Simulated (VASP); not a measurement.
VASP runs on ZnF₂ (rutile) share one base input (PBE GGA, plane waves, VASP's PBE PAW potentials (set 64)) and change the settings named in each case.

KPOINTS:
```
kpoints
0
gamma
 4 4 6
0 0 0
```

### POSCAR
```
ZnF2
1
    4.7000000000     0.0000000000     0.0000000000
    0.0000000000     4.7000000000     0.0000000000
    0.0000000000     0.0000000000     3.1300000000
Zn F
2 4
Direct
  0.0000000000   0.0000000000   0.0000000000
  0.5000000000   0.5000000000   0.5000000000
  0.3030000000   0.3030000000   0.0000000000
  0.8030000000   0.1970000000   0.5000000000
  0.1970000000   0.8030000000   0.5000000000
  0.6970000000   0.6970000000   0.0000000000
```

INCAR:
```
PREC = Accurate
SIGMA = 0.05
ISIF = 2   # forces and stress, cell fixed
NELM = 100   # most electronic steps
LASPH = .True.
ENCUT = 700   # plane-wave cut-off (eV)
ISMEAR = 0   # Gaussian
EDIFF = 1E-7   # SCF stop (eV)
LMAXMIX = 4   # l cut-off of mixed one-centre charges
LWAVE = .False.
ALGO = Normal   # blocked Davidson
LREAL = .False.   # projection in real space or not
LCHARG = .False.
GGA = PE
SYSTEM = ZnF2
```

POTCAR, in this order: Zn F (PBE.64 set). Program: vasp_std.

```json
[
 {"change": "base run", "P (GPa)": "6.85", "electronic steps": "17"},
 {"change": "LOPTICS = .TRUE., NBANDS = 27, NEDOS = 601", "P (GPa)": "6.84", "electronic steps": "17"},
 {"change": "LOPTICS = .TRUE., NBANDS = 28, NEDOS = 601", "P (GPa)": "6.86", "electronic steps": "16"},
 {"change": "LOPTICS = .TRUE., NBANDS = 30, NEDOS = 601", "P (GPa)": "6.87", "electronic steps": "16"},
 {"change": "LOPTICS = .TRUE., NBANDS = 34, NEDOS = 601", "P (GPa)": "6.82", "electronic steps": "17"},
 {"change": "LOPTICS = .TRUE., NBANDS = 42, NEDOS = 601", "P (GPa)": "6.82", "electronic steps": "15"},
 {"change": "LOPTICS = .TRUE., NBANDS = 58, NEDOS = 601", "P (GPa)": "6.86", "electronic steps": "15"},
 {"change": "LOPTICS = .TRUE., NBANDS = 90, NEDOS = 601", "P (GPa)": "6.81", "electronic steps": "15"},
 {"change": "LOPTICS = .TRUE., NBANDS = 154, NEDOS = 601", "P (GPa)": "6.84", "electronic steps": "14"}
]
```

The compound is ZnF2 in the rutile structure. The cell was not relaxed at this level. Empty bands don't contribute to the ground-state pressure of this insulator, so the trendless scatter of a few hundredths of a GPa between the runs is numerical noise, not an effect of NBANDS or LOPTICS.
